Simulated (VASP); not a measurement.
# LaN (Pm-3m) in VASP: a series of runs

The runs below take LaN through single point, with PBEsol.

Program: VASP 6.6.1. These are calculated values, not measurements. Logs are shortened: lines on timing, memory, paths and dates and some standing lists are left out, and cuts for length are marked.

### Step 1. The structure

It takes space group Pm-3m (No. 221, cubic). Conventional cell: a = 3.166 Å, b = 3.166 Å, c = 3.166 Å, α = 90.00°, β = 90.00°, γ = 90.00°. La (site symmetry m-3m) is surrounded by 8 N at 2.74 Å. Around N (site symmetry m-3m) lie 8 La at 2.74 Å.

The cell was built by a generator and needn't be a form met in nature.

### Step 2. Single point, PBEsol

Contents of INCAR:

```
SYSTEM = LaN
  PREC = Accurate
  ENCUT = 520
  EDIFF = 1E-6
  ISMEAR = -1
  SIGMA = 0.02
  LREAL = .FALSE.
  LASPH = .TRUE.
  NELM = 80
  ALGO = Normal
  ISIF = 2
  LWAVE = .FALSE.
  LCHARG = .FALSE.
  GGA = PS
  NBANDS = 15
```

Contents of KPOINTS:

```
Automatic mesh
0
G
  6 6 6
  0 0 0
```

Contents of POSCAR:

```
LaN
1.0
    3.1661152769      0.0000000000      0.0000000000
    0.0000000000      3.1661152769      0.0000000000
    0.0000000000      0.0000000000      3.1661152769
La N
1 1
Direct
    0.0000000000      0.0000000000      0.0000000000
    0.5000000000      0.5000000000      0.5000000000
```

Potentials or basis: VASP PAW PBE potentials, release 64 (La, N).

On the command line:

```sh
$ cat potpaw_PBE.64/La/POTCAR potpaw_PBE.64/N/POTCAR > POTCAR
$ mpirun -np 1 vasp_std > vasp.out
```

OUTCAR:

```text
SYSTEM = LaN
   PREC = Accurate
   ENCUT = 520
   EDIFF = 1E-6
   ISMEAR = -1
   LREAL = .FALSE.
   LASPH = .TRUE.
   NELM = 80
   ISIF = 2
   GGA = PS

 ion  position               nearest neighbor table
   1  0.000  0.000  0.000-
   2  0.500  0.500  0.500-

  LATTYP: Found a simple cubic cell.
 ALAT       =     3.1661152769

  Lattice vectors:

 A1 = (   3.1661152769,   0.0000000000,   0.0000000000)
 A2 = (   0.0000000000,   3.1661152769,   0.0000000000)
 A3 = (   0.0000000000,   0.0000000000,   3.1661152769)

Analysis of symmetry for initial positions (statically):
=====================================================================
 Subroutine PRICEL returns:
 Original cell was already a primitive cell.

 Routine SETGRP: Setting up the symmetry group for a
 simple cubic supercell.

 Subroutine GETGRP returns: Found 48 space group operations
 (whereof 48 operations were pure point group operations)
 out of a pool of 48 trial point group operations.

The static configuration has the point symmetry O_h .

Analysis of symmetry for dynamics (positions and initial velocities):
=====================================================================
 Subroutine PRICEL returns:
 Original cell was already a primitive cell.

 Routine SETGRP: Setting up the symmetry group for a
 simple cubic supercell.

 Subroutine GETGRP returns: Found 48 space group operations
 (whereof 48 operations were pure point group operations)
 out of a pool of 48 trial point group operations.

The dynamic configuration has the point symmetry O_h .

 Subroutine INISYM returns: Found 48 space group operations
 (whereof 48 operations are pure point group operations),
 and found     1 'primitive' translations

----------------------------------------------------------------------------------------

                                     Primitive cell

  volume of cell :      31.7380

  direct lattice vectors                    reciprocal lattice vectors
     3.166115277  0.000000000  0.000000000     0.315844469  0.000000000  0.000000000
     0.000000000  3.166115277  0.000000000     0.000000000  0.315844469  0.000000000
     0.000000000  0.000000000  3.166115277     0.000000000  0.000000000  0.315844469

  length of vectors
     3.166115277  3.166115277  3.166115277     0.315844469  0.315844469  0.315844469
[... 82 lines left out ...]
   ISIF   =      2    stress and relaxation
   ISYM   =      2    0-nonsym 1-usesym 2-fastsym
   POTIM  = 0.5000    time-step for ionic-motion
   TEBEG  =    0.0;   TEEND  =   0.0 temperature during run
   PSTRESS=    0.0 pullay stress
   NELECT =      16.0000    total number of electrons
   NUPDOWN=      -1.0000    fix difference up-down
   EMIN   =  10.00;   EMAX   =-10.00  energy-range for DOS
   EFERMI =   0.00;   METHOD = LEGACY
   ISMEAR =    -1;   SIGMA  =   0.02  broadening in eV -4-tet -1-fermi 0-gaus
   EFERMI_NEDOS =   21; number of points for ismear=-14 and -15
   IALGO  =     38    algorithm
   IMIX   =      4    mixing-type and parameters
     AMIX     =   0.40;   BMIX     =  1.00
     AMIX_MAG =   1.60;   BMIX_MAG =  1.00
  volume/ion in A,a.u.               =      15.87       107.09
  Fermi-wavevector in a.u.,A,eV,Ry     =   1.302931  2.462183 23.097649  1.697629
  Thomas-Fermi vector in A             =   2.433967
   LORBIT       =      0    0 simple, 1 ext, 2 COOP (PROOUT), +10 PAW based schemes
   GGA     = PS    functional components
   LHFCALC =     F    Hartree Fock is set to
   AEXX    =    0.0000 exact exchange contribution
   IVDW    =     0    specifies the selected vdW correction
   LEPSILON=     F    determine dielectric tensor
   LRPA    =     F    only Hartree local field effects (RPA)
 non-spin polarized calculation
  energy-cutoff  :      520.00
  volume of cell :       31.74
 maximum number of plane-waves:       876
 NGX is ok and might be reduce to    24
   NGX = 11   NGY = 11   NGZ = 11

 number of electron      15.9999998 magnetization

 Free energy of the ion-electron system (eV)
  ---------------------------------------------------
  ext. energy  EPLUGINS =         0.00000000
  ---------------------------------------------------
  free energy    TOTEN  =       -15.66403906 eV

  energy without entropy =      -15.66245237  energy(sigma->0) =      -15.66324571

 E-fermi :   9.8460     XC(G=0): -11.7459

 val. band max:        9.8388395704   @ k =   0.1667   0.0000   0.0000
 cond. band min:      10.0345714763   @ k =   0.3333   0.0000   0.0000
 fundamental gap:      0.1957319059
 Fermi energy:         9.8460158865

 k-point     1 :       0.0000    0.0000    0.0000
  band No.  band energies     occupation
      1     -22.2448      2.00000
      2      -4.5318      2.00000
      3      -4.5318      2.00000
      4      -4.5318      2.00000
      5      -2.4083      2.00000
      6       9.2847      2.00000
      7       9.2847      2.00000
      8      10.1243      0.00000
      9      10.1243      0.00000
     10      10.1243      0.00000
     11      13.1983      0.00000
     12      13.1983      0.00000
     13      13.1983      0.00000
     14      13.8491      0.00000
[... 329 lines left out ...]
      2      -6.3417      2.00000
      3      -6.3417      2.00000
      4      -6.3417      2.00000
      5      -1.3670      2.00000
      6       5.6248      2.00000
      7       5.6248      2.00000
      8       5.6248      2.00000
      9      13.3473      0.00000
     10      13.3473      0.00000
     11      13.3473      0.00000
     12      13.7794      0.00000
     13      13.8645      0.00000
     14      13.8645      0.00000
     15      13.8645      0.00000

------------------------ aborting loop because EDIFF is reached ----------------------------------------

  FORCE on cell =-STRESS in cart. coord.  units (eV):
  Direction    XX          YY          ZZ          XY          YZ          ZX
  --------------------------------------------------------------------------------------
  -------------------------------------------------------------------------------------
  Total       -1.0429953     -1.0429953     -1.0429953     -0.0000000     -0.0000000      0.0000000
  in kB      -52.6517464    -52.6517464    -52.6517464     -0.0000000     -0.0000000      0.0000000
  external PRESSURE =     -52.6517464 kB  Pullay stress =       0.0000000 kB

 VOLUME and BASIS-vectors are now :
 -----------------------------------------------------------------------------
  energy-cutoff  :      520.00
  volume of cell :       31.74
      direct lattice vectors                 reciprocal lattice vectors
     3.166115277  0.000000000  0.000000000     0.315844469  0.000000000  0.000000000
     0.000000000  3.166115277  0.000000000     0.000000000  0.315844469  0.000000000
     0.000000000  0.000000000  3.166115277     0.000000000  0.000000000  0.315844469

 POSITION                                       TOTAL-FORCE (eV/Angst)
 -----------------------------------------------------------------------------------
      0.00000      0.00000      0.00000         0.000000      0.000000      0.000000
      1.58306      1.58306      1.58306         0.000000      0.000000      0.000000
 -----------------------------------------------------------------------------------
    total drift:                                0.000000      0.000000     -0.000000

  FREE ENERGIE OF THE ION-ELECTRON SYSTEM (eV)
  ---------------------------------------------------
  free  energy   TOTEN  =       -15.6640390572 eV

  energy  without entropy=      -15.6624523708  energy(sigma->0) =      -15.66324571
```

OSZICAR:

```text
N       E                     dE             d eps       ncg     rms          rms(c)
DAV:   1     0.116771489883E+03    0.11677E+03   -0.59533E+03   624   0.163E+03
DAV:   2     0.302019837940E+00   -0.11647E+03   -0.10022E+03   655   0.234E+02
DAV:   3    -0.166620278956E+02   -0.16964E+02   -0.15281E+02   889   0.103E+02
DAV:   4    -0.173797730247E+02   -0.71775E+00   -0.71336E+00   958   0.209E+01
DAV:   5    -0.174126078740E+02   -0.32835E-01   -0.32821E-01   895   0.401E+00    0.763E+00
DAV:   6    -0.160890184443E+02    0.13236E+01   -0.17538E+01  1115   0.241E+01    0.559E+00
DAV:   7    -0.157037063705E+02    0.38531E+00   -0.23996E+00  1086   0.145E+01    0.208E+00
DAV:   8    -0.156638767910E+02    0.39830E-01   -0.15058E-01   866   0.334E+00    0.368E-01
DAV:   9    -0.156639557038E+02   -0.78913E-04   -0.75804E-03  1005   0.836E-01    0.202E-01
DAV:  10    -0.156643314615E+02   -0.37576E-03   -0.62320E-03  1078   0.795E-01    0.127E-01
DAV:  11    -0.156641114057E+02    0.22006E-03   -0.46987E-03  1116   0.546E-01    0.650E-02
DAV:  12    -0.156640747685E+02    0.36637E-04   -0.17534E-04   760   0.105E-01    0.480E-02
DAV:  13    -0.156640373670E+02    0.37402E-04   -0.23939E-04  1099   0.904E-02    0.921E-03
DAV:  14    -0.156640383689E+02   -0.10020E-05   -0.26440E-05   921   0.427E-02    0.329E-03
DAV:  15    -0.156640390572E+02   -0.68826E-06   -0.57835E-06   998   0.200E-02
   1 F= -.15664039E+02 E0= -.15663246E+02  d E =-.158669E-02
```

stdout:

```text
POSCAR found type information on POSCAR LaN
 POSCAR found :  2 types and       2 ions
 scaLAPACK will be used
 -----------------------------------------------------------------------------
|                                                                             |
|                                                                             |
|     You enforced a specific xc type in the INCAR file but a different       |
|     I HOPE YOU KNOW WHAT YOU ARE DOING!                                     |
|                                                                             |
 -----------------------------------------------------------------------------

 LDA part: xc-table for (Slater+PW92), standard interpolation
 POSCAR, INCAR and KPOINTS ok, starting setup
 FFT: planning ... GRIDC
 FFT: planning ... GRID_SOFT
 FFT: planning ... GRID
 WAVECAR not read
 entering main loop
```

Run time: 12 s. Hardware: 1 thread of AMD EPYC 7R13 (Zen 3), shared host; peak memory 0.12 GiB.

Results:

* Free energy: -15.6640 eV
* Pressure: -5.3 GPa
* Band gap on the k mesh: none (metal or under the smearing width)

Caveat: the PAW data sets were made with another functional, which shifts forces and pressure a little.

### Step 3. Single point, PBEsol

Contents of INCAR:

```
SYSTEM = LaN
ALGO     = Normal         ! electronic algorithm
EDIFF    = 1E-7           ! SCF threshold, eV
ENCUT    = 520            ! plane-wave cutoff, eV
GGA      = PS             ! functional
ISIF     = 2              ! what is computed and relaxed
ISMEAR   = 1              ! smearing method
LASPH    = .True.         ! aspherical terms in the spheres
LCHARG   = .False.        ! write CHGCAR
LREAL    = .False.        ! projectors in reciprocal space
LWAVE    = .False.        ! write WAVECAR
NBANDS   = 15             ! bands
NELM     = 100            ! most SCF steps
PREC     = Accurate       ! precision mode
SIGMA    = 0.05           ! smearing width, eV
```

Contents of KPOINTS:

```
k-points
0
Gamma
  6 6 6
  0 0 0
```

POSCAR is that of step 2.

Potentials or basis: VASP PAW PBE potentials, release 64 (La, N).

On the command line:

```sh
$ cat potpaw_PBE.64/La/POTCAR potpaw_PBE.64/N/POTCAR > POTCAR
$ mpirun -np 1 vasp_std > vasp.out
```

It took 13 s on 1 thread of AMD EPYC 7R13 (Zen 3), shared host; peak memory 0.12 GiB.

Results (log left out):

```yaml
Free_energy: -15.6633 eV
Pressure: -5.3 GPa
Band_gap_on_the_k_mesh: none (metal or under the smearing width)
```

Levels at points of the mesh, in eV from the Fermi level:
| k point | band 4 | band 5 | band 6 | band 7 | band 8 | band 9 | band 10 | band 11 | band 12 | band 13 |
| --- | --- | --- | --- | --- | --- | --- | --- | --- | --- | --- |
| (0.00, 0.00, 0.00) | -14.38 | -12.25 | -0.56 | -0.56 | 0.28 | 0.28 | 0.28 | 3.35 | 3.35 | 3.35 |
| (0.50, 0.00, 0.00) | -13.99 | -10.28 | -3.31 | -0.95 | -0.95 | 0.56 | 2.54 | 3.10 | 3.50 | 3.50 |
| (0.50, 0.50, 0.00) | -13.70 | -12.05 | -0.93 | -0.93 | -0.11 | 1.65 | 2.95 | 3.39 | 3.39 | 3.87 |
| (0.50, 0.50, 0.50) | -16.19 | -11.21 | -4.22 | -4.22 | -4.22 | 3.50 | 3.50 | 3.50 | 3.93 | 4.02 |

Caveat: the PAW data sets were made with another functional, which shifts forces and pressure a little.

### Step 4. Single point, PBEsol

Contents of INCAR:

```
ALGO = Normal ; EDIFF = 1E-7
ENCUT = 520 ; GGA = PS
ISIF = 2 ; ISMEAR = -1
LASPH = T ; LCHARG = F
LREAL = F ; LWAVE = F
NBANDS = 15 ; NELM = 100
PREC = Accurate ; SIGMA = 0.02
```

Contents of KPOINTS:

```
k-points
0
Gamma
  6 6 6
```

POSCAR is that of step 3.

Potentials or basis: VASP PAW PBE potentials, release 64 (La, N).

On the command line:

```sh
$ cat potpaw_PBE.64/La/POTCAR potpaw_PBE.64/N/POTCAR > POTCAR
$ mpirun -np 1 vasp_std > vasp.out
```

OUTCAR:

```text
EDIFF = 1E-7
   ENCUT = 520
   GGA = PS
   ISIF = 2
   ISMEAR = -1
   LASPH = T
   LREAL = F
   NELM = 100
   PREC = Accurate

 ion  position               nearest neighbor table
   1  0.000  0.000  0.000-
   2  0.500  0.500  0.500-

  LATTYP: Found a simple cubic cell.
 ALAT       =     3.1661152769

  Lattice vectors:

 A1 = (   3.1661152769,   0.0000000000,   0.0000000000)
 A2 = (   0.0000000000,   3.1661152769,   0.0000000000)
 A3 = (   0.0000000000,   0.0000000000,   3.1661152769)

Analysis of symmetry for initial positions (statically):
=====================================================================
 Subroutine PRICEL returns:
 Original cell was already a primitive cell.

 Routine SETGRP: Setting up the symmetry group for a
 simple cubic supercell.

 Subroutine GETGRP returns: Found 48 space group operations
 (whereof 48 operations were pure point group operations)
 out of a pool of 48 trial point group operations.

The static configuration has the point symmetry O_h .

Analysis of symmetry for dynamics (positions and initial velocities):
=====================================================================
 Subroutine PRICEL returns:
 Original cell was already a primitive cell.

 Routine SETGRP: Setting up the symmetry group for a
 simple cubic supercell.

 Subroutine GETGRP returns: Found 48 space group operations
 (whereof 48 operations were pure point group operations)
 out of a pool of 48 trial point group operations.

The dynamic configuration has the point symmetry O_h .

 Subroutine INISYM returns: Found 48 space group operations
 (whereof 48 operations are pure point group operations),
 and found     1 'primitive' translations

[... 114 lines left out ...]
   GGA     = PS    functional components
   LHFCALC =     F    Hartree Fock is set to
   AEXX    =    0.0000 exact exchange contribution
   IVDW    =     0    specifies the selected vdW correction
   LEPSILON=     F    determine dielectric tensor
   LRPA    =     F    only Hartree local field effects (RPA)
 non-spin polarized calculation
  energy-cutoff  :      520.00
  volume of cell :       31.74
 maximum number of plane-waves:       876
 NGX is ok and might be reduce to    24
   NGX = 11   NGY = 11   NGZ = 11

 number of electron      15.9999998 magnetization

 Free energy of the ion-electron system (eV)
  ---------------------------------------------------
  ext. energy  EPLUGINS =         0.00000000
  ---------------------------------------------------
  free energy    TOTEN  =       -15.66403858 eV

  energy without entropy =      -15.66245180  energy(sigma->0) =      -15.66324519

 E-fermi :   9.8467     XC(G=0): -11.7458

 val. band max:        9.8395297001   @ k =   0.1667   0.0000   0.0000
 cond. band min:      10.0343956128   @ k =   0.3333   0.0000   0.0000
 fundamental gap:      0.1948659127
 Fermi energy:         9.8467062942

 k-point     1 :       0.0000    0.0000    0.0000
  band No.  band energies     occupation
      1     -22.2451      2.00000
      2      -4.5321      2.00000
      3      -4.5321      2.00000
      4      -4.5321      2.00000
      5      -2.4075      2.00000
      6       9.2845      2.00000
      7       9.2845      2.00000
      8      10.1250      0.00000
      9      10.1250      0.00000
     10      10.1250      0.00000
     11      13.1979      0.00000
     12      13.1979      0.00000
     13      13.1979      0.00000
     14      13.8486      0.00000
[... 329 lines left out ...]
      2      -6.3420      2.00000
      3      -6.3420      2.00000
      4      -6.3420      2.00000
      5      -1.3661      2.00000
      6       5.6252      2.00000
      7       5.6252      2.00000
      8       5.6252      2.00000
      9      13.3469      0.00000
     10      13.3469      0.00000
     11      13.3469      0.00000
     12      13.7789      0.00000
     13      13.8640      0.00000
     14      13.8640      0.00000
     15      13.8640      0.00000

------------------------ aborting loop because EDIFF is reached ----------------------------------------

  FORCE on cell =-STRESS in cart. coord.  units (eV):
  Direction    XX          YY          ZZ          XY          YZ          ZX
  --------------------------------------------------------------------------------------
  -------------------------------------------------------------------------------------
  Total       -1.0442949     -1.0442949     -1.0442949     -0.0000000     -0.0000000     -0.0000000
  in kB      -52.7173516    -52.7173516    -52.7173516     -0.0000000     -0.0000000     -0.0000000
  external PRESSURE =     -52.7173516 kB  Pullay stress =       0.0000000 kB

 VOLUME and BASIS-vectors are now :
 -----------------------------------------------------------------------------
  energy-cutoff  :      520.00
  volume of cell :       31.74
      direct lattice vectors                 reciprocal lattice vectors
     3.166115277  0.000000000  0.000000000     0.315844469  0.000000000  0.000000000
     0.000000000  3.166115277  0.000000000     0.000000000  0.315844469  0.000000000
     0.000000000  0.000000000  3.166115277     0.000000000  0.000000000  0.315844469

 POSITION                                       TOTAL-FORCE (eV/Angst)
 -----------------------------------------------------------------------------------
      0.00000      0.00000      0.00000         0.000000      0.000000      0.000000
      1.58306      1.58306      1.58306         0.000000      0.000000      0.000000
 -----------------------------------------------------------------------------------
    total drift:                                0.000000      0.000000     -0.000000

  FREE ENERGIE OF THE ION-ELECTRON SYSTEM (eV)
  ---------------------------------------------------
  free  energy   TOTEN  =       -15.6640385794 eV

  energy  without entropy=      -15.6624517962  energy(sigma->0) =      -15.66324519
```

stdout:

```text
POSCAR found type information on POSCAR LaN
 POSCAR found :  2 types and       2 ions
 scaLAPACK will be used
 -----------------------------------------------------------------------------
|                                                                             |
|                                                                             |
|     You enforced a specific xc type in the INCAR file but a different       |
|     I HOPE YOU KNOW WHAT YOU ARE DOING!                                     |
|                                                                             |
 -----------------------------------------------------------------------------

 LDA part: xc-table for (Slater+PW92), standard interpolation
 POSCAR, INCAR and KPOINTS ok, starting setup
 FFT: planning ... GRIDC
 FFT: planning ... GRID_SOFT
 FFT: planning ... GRID
 WAVECAR not read
 entering main loop
```

It took 12 s on 1 thread of AMD EPYC 7R13 (Zen 3), shared host; peak memory 0.12 GiB.

What came out:

- Free energy: -15.6640 eV
- Pressure: -5.3 GPa
- Band gap on the k mesh: none (metal or under the smearing width)

Levels at points of the mesh, in eV from the Fermi level:
```tsv
k point	band 6	band 7	band 8	band 9	band 10	band 11
(0.00, 0.00, 0.00)	-0.56	-0.56	0.28	0.28	0.28	3.35
(0.50, 0.00, 0.00)	-3.31	-0.95	-0.95	0.56	2.54	3.10
(0.50, 0.50, 0.00)	-0.93	-0.93	-0.11	1.65	2.95	3.38
(0.50, 0.50, 0.50)	-4.22	-4.22	-4.22	3.50	3.50	3.50
```

Caveat: the PAW data sets were made with another functional, which shifts forces and pressure a little. Spin-orbit coupling is left out, which matters for the levels of La.
